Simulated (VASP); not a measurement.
# SrSnAu (P1) in VASP: single point with r2SCAN

Aim: the single point of SrSnAu with r2SCAN.

All numbers are computed with VASP 6.6.1; they aren't measurements. Logs are shortened: lines on timing, memory, paths and dates and some standing lists are left out, and cuts for length are marked.

## (1) The cell of the first run

The typed cell holds 6 atoms: a = 4.647 Å, b = 4.644 Å, c = 8.582 Å, α = 89.90°, β = 89.75°, γ = 59.90°.

## (2) Single point, r2SCAN

File POSCAR:

```
SrSnAu
1.0
    2.3209351800      4.0260630900      0.0103064400
   -2.3175274500      4.0240955700      0.0042224900
    0.0110092000      0.0151791500      8.5818333400
Sr Au Sn
2 2 2
Direct
    0.3164190000      0.3534810000      0.2402520000
    0.6243110000      0.6954380000      0.7578550000
    0.0025220000      0.9893030000      0.9990910000
    0.0125430000      0.0042460000      0.4987040000
    0.3500820000      0.3170370000      0.7514600000
    0.6788190000      0.6674230000      0.2502000000
```

File INCAR.step1:

```
SYSTEM = SrSnAu
PREC     = Accurate       ! precision mode
ENCUT    = 520            ! plane-wave cutoff, eV
ISMEAR   = -1             ! smearing method
SIGMA    = 0.1            ! smearing width, eV
LREAL    = .False.        ! projectors in reciprocal space
LASPH    = .True.         ! aspherical terms in the spheres
NELM     = 100            ! most SCF steps
NBANDS   = 44             ! bands
GGA      = PE             ! functional
ALGO     = Normal         ! electronic algorithm
EDIFF    = 1E-4           ! SCF threshold, eV
LWAVE    = .True.         ! write WAVECAR
LCHARG   = .False.        ! write CHGCAR
```

File INCAR.step2:

```
SYSTEM = SrSnAu
PREC     = Accurate       ! precision mode
ENCUT    = 520            ! plane-wave cutoff, eV
EDIFF    = 1E-7           ! SCF threshold, eV
ISMEAR   = -1             ! smearing method
SIGMA    = 0.1            ! smearing width, eV
LREAL    = .False.        ! projectors in reciprocal space
LASPH    = .True.         ! aspherical terms in the spheres
NELM     = 100            ! most SCF steps
ALGO     = Normal         ! electronic algorithm
ISIF     = 2              ! what is computed and relaxed
LWAVE    = .False.        ! write WAVECAR
LCHARG   = .False.        ! write CHGCAR
METAGGA  = R2SCAN         ! meta-GGA
LMIXTAU  = .True.       
NBANDS   = 44             ! bands
ISTART   = 1
```

File KPOINTS:

```
Automatic mesh
0
Gamma
  5 5 2
  0 0 0
```

Potentials or basis: VASP PAW PBE potentials, release 64 (Sr_sv, Au, Sn_d).

Launch:

```
cat potpaw_PBE.64/Sr_sv/POTCAR potpaw_PBE.64/Au/POTCAR potpaw_PBE.64/Sn_d/POTCAR > POTCAR
cp INCAR.step1 INCAR
mpirun -np 1 vasp_std > vasp.out
cp INCAR.step2 INCAR
mpirun -np 1 vasp_std > vasp.out
```

OUTCAR:

```text
SYSTEM = SrSnAu
   PREC = Accurate
   ENCUT = 520
   EDIFF = 1E-7
   ISMEAR = -1
   LREAL = .False.
   LASPH = .True.
   NELM = 100
   ISIF = 2
   METAGGA = R2SCAN
   ISTART = 1

 ion  position               nearest neighbor table
   1  0.316  0.353  0.240-   6 2.56   6 2.73   6 2.76   3 3.29   4 3.43   3 3.43   4 3.44   3 3.44
                             4 3.58   5 4.20   5 4.39   2 4.89   2 4.91   2 5.00
   2  0.624  0.695  0.758-   5 2.50   5 2.64   5 2.92   3 3.24   4 3.32   3 3.42   3 3.51   4 3.56
                             4 3.58   6 4.23   6 4.36   1 4.89   1 4.91   1 5.00
   3  0.003  0.989  0.999-   2 3.24   1 3.29   6 3.37   5 3.38   2 3.42   1 3.43   5 3.44   1 3.44
                             5 3.44   6 3.47   6 3.48   2 3.51
   4  0.013  0.004  0.499-   2 3.32   5 3.41   6 3.41   6 3.42   5 3.43   1 3.43   1 3.44   6 3.45
                             5 3.51   2 3.56   1 3.58   2 3.58
   5  0.350  0.317  0.751-   2 2.50   2 2.64   2 2.92   3 3.38   4 3.41   4 3.43   3 3.44   3 3.44
                             4 3.51   1 4.20   1 4.39
   6  0.679  0.667  0.250-   1 2.56   1 2.73   1 2.76   3 3.37   4 3.41   4 3.42   4 3.45   3 3.47
                             3 3.48   2 4.23   2 4.36

  Warning from LATTYP: Got some problem with cell dimensions!
  Tried to take original basis but could not verify dimensions!
  LATTYP: Found a triclinic cell.
 ALAT       =     4.6471529281
 B/A-ratio  =     0.9981309221
 C/A-ratio  =     1.8466906423
 COS(alpha) =     0.0025952217
 COS(beta)  =     0.0043908424
 COS(gamma) =     0.4998015522

  Lattice vectors:

 A1 = (  -2.3209351800,  -4.0260630900,  -0.0103064400)
 A2 = (  -4.6384626300,  -0.0019675200,  -0.0060839500)
 A3 = (  -0.0110092000,  -0.0151791500,  -8.5818333400)

Analysis of symmetry for initial positions (statically):
=====================================================================
 Subroutine PRICEL returns:
 Original cell was already a primitive cell.

 Routine SETGRP: Setting up the symmetry group for a
 triclinic supercell.

 Subroutine GETGRP returns: Found  1 space group operations
 (whereof  1 operations were pure point group operations)
 out of a pool of  2 trial point group operations.

The static configuration has the point symmetry C_1 .

Analysis of symmetry for dynamics (positions and initial velocities):
=====================================================================
 Subroutine PRICEL returns:
 Original cell was already a primitive cell.

 Routine SETGRP: Setting up the symmetry group for a
 triclinic supercell.

 Subroutine GETGRP returns: Found  1 space group operations
 (whereof  1 operations were pure point group operations)
 out of a pool of  2 trial point group operations.

The dynamic configuration has the point symmetry C_1 .

 Subroutine INISYM returns: Found  1 space group operations
 (whereof  1 operations are pure point group operations),
 and found     1 'primitive' translations

----------------------------------------------------------------------------------------

                                     Primitive cell

  volume of cell :     160.2236

  direct lattice vectors                    reciprocal lattice vectors
     2.320935180  4.026063090  0.010306440     0.215536670  0.124130810 -0.000496058
    -2.317527450  4.024095570  0.004222490    -0.215641477  0.124312335  0.000056758
     0.011009200  0.015179150  8.581833340    -0.000152750 -0.000210241  0.116525786

  length of vectors
     4.647152928  4.643737338  8.581853826     0.248726275  0.248907225  0.116526076

  position of ions in fractional coordinates (direct lattice)
     0.316419000  0.353481000  0.240252000
     0.624311000  0.695438000  0.757855000
     0.002522000  0.989303000  0.999091000
     0.012543000  0.004246000  0.498704000
     0.350082000  0.317037000  0.751460000
     0.678819000  0.667423000  0.250200000

  ion indices of the primitive-cell ions
   primitive index   ion index
                 1           1
                 2           2
                 3           3
                 4           4
                 5           5
                 6           6

----------------------------------------------------------------------------------------

 KPOINTS: Automatic mesh

Automatic generation of k-mesh.
 Grid dimensions read from file:
 generate k-points for:    5    5    2

 Generating k-lattice:

  Cartesian coordinates                     Fractional coordinates (reciprocal lattice)
     0.043107334  0.024826162 -0.000099212     0.200000000  0.000000000  0.000000000
    -0.043128295  0.024862467  0.000011352    -0.000000000  0.200000000 -0.000000000
    -0.000076375 -0.000105121  0.058262893     0.000000000 -0.000000000  0.500000000

  Length of vectors
     0.049745255  0.049781445  0.058263038

  Shift w.r.t. Gamma in fractional coordinates (k-lattice)
     0.000000000  0.000000000  0.000000000

 Subroutine IBZKPT returns following result:
 ===========================================

 Found     26 irreducible k-points:

 Following reciprocal coordinates:
            Coordinates               Weight
  0.000000  0.000000  0.000000      1.000000
  0.200000  0.000000  0.000000      2.000000
  0.400000  0.000000  0.000000      2.000000
 -0.000000  0.200000  0.000000      2.000000
  0.200000  0.200000  0.000000      2.000000
  0.400000  0.200000  0.000000      2.000000
[... 16 lines left out ...]
  0.200000  0.400000  0.500000      2.000000
  0.400000  0.400000  0.500000      2.000000
 [... further k-points ...]
   k-points           NKPTS =     26   k-points in BZ     NKDIM =     26   number of bands    NBANDS=     44
   number of dos      NEDOS =    301   number of ions     NIONS =      6
   total plane-waves  NPLWV =  82944
   dimension x,y,z NGX =    36 NGY =   36 NGZ =   64
   dimension x,y,z NGXF=    72 NGYF=   72 NGZF=  128
   ions per type =               2   2   2
   NGX,Y,Z   is equivalent  to a cutoff of  12.88, 12.89, 12.40 a.u.
   NGXF,Y,Z  is equivalent  to a cutoff of  25.76, 25.78, 24.80 a.u.
 SYSTEM =  SrSnAu
   PREC   = accura    normal or accurate (medium, high low for compatibility)
   ISTART =      1    job   : 0-new  1-cont  2-samecut
   ICHARG =      0    charge: 1-file 2-atom 10-const
   ISPIN  =      1    spin polarized calculation?
   LNONCOLLINEAR =      F non collinear calculations
   LSORBIT =      F    spin-orbit coupling
   LASPH  =      T    aspherical Exc in radial PAW
   ENCUT  =  520.0 eV  38.22 Ry    6.18 a.u.   8.64  8.63 15.96*2*pi/ulx,y,z
   NELM   =    100;   NELMIN=  2; NELMDL=  0     # of ELM steps
   EDIFF  = 0.1E-06   stopping-criterion for ELM
   LREAL  =      F    real-space projection
   EDIFFG = 0.1E-05   stopping-criterion for IOM
   NSW    =      0    number of steps for IOM
   IBRION =     -1    ionic relax: 0-MD 1-quasi-New 2-CG
   NFREE  =      0    steps in history (QN), initial steepest desc. (CG)
   ISIF   =      2    stress and relaxation
   ISYM   =      2    0-nonsym 1-usesym 2-fastsym
   POTIM  = 0.5000    time-step for ionic-motion
   TEBEG  =    0.0;   TEEND  =   0.0 temperature during run
   PSTRESS=    0.0 pullay stress
   NELECT =      70.0000    total number of electrons
   NUPDOWN=      -1.0000    fix difference up-down
   EMIN   =  10.00;   EMAX   =-10.00  energy-range for DOS
   EFERMI =   0.00;   METHOD = LEGACY
   ISMEAR =    -1;   SIGMA  =   0.10  broadening in eV -4-tet -1-fermi 0-gaus
   EFERMI_NEDOS =   21; number of points for ismear=-14 and -15
   IALGO  =     38    algorithm
   IMIX   =      4    mixing-type and parameters
     AMIX     =   0.40;   BMIX     =  1.00
     AMIX_MAG =   1.60;   BMIX_MAG =  1.00
  volume/ion in A,a.u.               =      26.70       180.21
  Fermi-wavevector in a.u.,A,eV,Ry     =   1.242221  2.347456 20.995312  1.543112
  Thomas-Fermi vector in A             =   2.376584
   LORBIT       =      0    0 simple, 1 ext, 2 COOP (PROOUT), +10 PAW based schemes
   METAGGA = R2SCAN    functional components
   LHFCALC =     F    Hartree Fock is set to
   AEXX    =    0.0000 exact exchange contribution
   IVDW    =     0    specifies the selected vdW correction
   LEPSILON=     F    determine dielectric tensor
   LRPA    =     F    only Hartree local field effects (RPA)
 non-spin polarized calculation
  energy-cutoff  :      520.00
  volume of cell :      160.22
 maximum number of plane-waves:      4352
   NGX = 17   NGY = 17   NGZ = 31

 number of electron      70.0000010 magnetization

 Free energy of the ion-electron system (eV)
  ---------------------------------------------------
  ext. energy  EPLUGINS =         0.00000000
  ---------------------------------------------------
  free energy    TOTEN  =      -177.02314111 eV

  energy without entropy =     -176.85765211  energy(sigma->0) =     -176.94039661

 E-fermi :   5.3947     XC(G=0): -10.7220

 val. band max:        5.3870247404   @ k =   0.2000   0.4000   0.0000
 cond. band min:       5.4055513042   @ k =  -0.4000   0.4000   0.5000
 fundamental gap:      0.0185265638
 Fermi energy:         5.3947100601

 k-point     1 :       0.0000    0.0000    0.0000
  band No.  band energies     occupation
      1     -31.2255      2.00000
      2     -31.1329      2.00000
      3     -17.2439      2.00000
      4     -17.1572      2.00000
      5     -17.1100      2.00000
      6     -17.0465      2.00000
[... 36 lines left out ...]
     43       9.8493      0.00000
     44      10.1786      0.00000

 k-point     2 :       0.2000    0.0000    0.0000
  band No.  band energies     occupation
      1     -31.2235      2.00000
      2     -31.1299      2.00000
      3     -17.2282      2.00000
      4     -17.1328      2.00000
      5     -17.0750      2.00000
      6     -17.0215      2.00000
[... 36 lines left out ...]
     43      10.1542      0.00000
     44      10.6682      0.00000

 k-point     3 :       0.4000    0.0000    0.0000
  band No.  band energies     occupation
      1     -31.2202      2.00000
      2     -31.1249      2.00000
      3     -17.2024      2.00000
      4     -17.0892      2.00000
      5     -17.0067      2.00000
      6     -16.9785      2.00000
[... 36 lines left out ...]
     43       9.5751      0.00000
     44      10.2744      0.00000

 k-point     4 :      -0.0000    0.2000    0.0000
  band No.  band energies     occupation
      1     -31.2216      2.00000
      2     -31.1305      2.00000
      3     -17.2432      2.00000
      4     -17.1075      2.00000
      5     -17.0923      2.00000
      6     -17.0112      2.00000
[... 882 lines left out ...]
     43       9.7066      0.00000
     44       9.9340      0.00000

 k-point    23 :       0.2000    0.4000    0.5000
  band No.  band energies     occupation
      1     -31.2162      2.00000
      2     -31.1272      2.00000
      3     -17.2379      2.00000
      4     -17.0745      2.00000
      5     -17.0458      2.00000
      6     -16.9528      2.00000
[... 36 lines left out ...]
     43       9.9143      0.00000
     44      10.2042      0.00000

 k-point    24 :       0.4000    0.4000    0.5000
  band No.  band energies     occupation
      1     -31.2159      2.00000
      2     -31.1261      2.00000
      3     -17.2454      2.00000
      4     -17.0626      2.00000
      5     -17.0297      2.00000
      6     -16.9394      2.00000
[... 36 lines left out ...]
     43       9.6839      0.00000
     44       9.9002      0.00000

 [... further k-points ...]

------------------------ aborting loop because EDIFF is reached ----------------------------------------

  FORCE on cell =-STRESS in cart. coord.  units (eV):
  Direction    XX          YY          ZZ          XY          YZ          ZX
  --------------------------------------------------------------------------------------
  -------------------------------------------------------------------------------------
  Total       22.3210951     21.9466342    -10.6146165     -2.9494278     -0.0869276      0.0986194
  in kB      223.2028277    219.4583548   -106.1423018    -29.4932050     -0.8692445      0.9861582
  external PRESSURE =     112.1729602 kB  Pullay stress =       0.0000000 kB

 VOLUME and BASIS-vectors are now :
 -----------------------------------------------------------------------------
  energy-cutoff  :      520.00
  volume of cell :      160.22
      direct lattice vectors                 reciprocal lattice vectors
     2.320935180  4.026063090  0.010306440     0.215536670  0.124130810 -0.000496058
    -2.317527450  4.024095570  0.004222490    -0.215641477  0.124312335  0.000056758
     0.011009200  0.015179150  8.581833340    -0.000152750 -0.000210241  0.116525786

 POSITION                                       TOTAL-FORCE (eV/Angst)
 -----------------------------------------------------------------------------------
     -0.08217      2.70001      2.06656         1.726831      0.716058     -0.187959
     -0.15437      5.32353      6.51316         3.183064     -0.044315      0.088908
     -2.27588      4.00637      8.57824        -0.127078      0.001259     -0.003471
      0.02476      0.07516      4.27994        -0.048156     -0.029309     -0.038490
      0.08605      2.69665      6.45385        -3.014194      0.111118     -0.225400
      0.03148      5.42254      2.15699        -1.720468     -0.754810      0.366411
 -----------------------------------------------------------------------------------
    total drift:                               -0.000385     -0.000460     -0.001618

  FREE ENERGIE OF THE ION-ELECTRON SYSTEM (eV)
  ---------------------------------------------------
  free  energy   TOTEN  =      -177.0231411148 eV

  energy  without entropy=     -176.8576521114  energy(sigma->0) =     -176.94039661
```

Run time: 7.2 min. Hardware: 1 thread of Intel Xeon Platinum 8559C (Emerald Rapids), shared host; peak memory 0.4 GiB.

Results:

```
Free energy            : -177.0231 eV
Pressure               : 11.2 GPa
Largest force          : 3.185 eV/Å
Band gap on the k mesh : zero (band 35 reaches 5.82 eV, above the bottom of band 36 at 5.15 eV)
```

Forces in eV/Å, atoms in the order of the input:
```
Sr   1.727  0.716 -0.188
Sr   3.183 -0.044  0.089
Au  -0.127  0.001 -0.003
Au  -0.048 -0.029 -0.038
Sn  -3.014  0.111 -0.225
Sn  -1.720 -0.755  0.366
```

Caveat: the k points lie up to 0.37 Å⁻¹ apart; the PAW data sets were made with another functional, which shifts forces and pressure a little; spin-orbit coupling is left out, which moves the levels of the heavy elements.
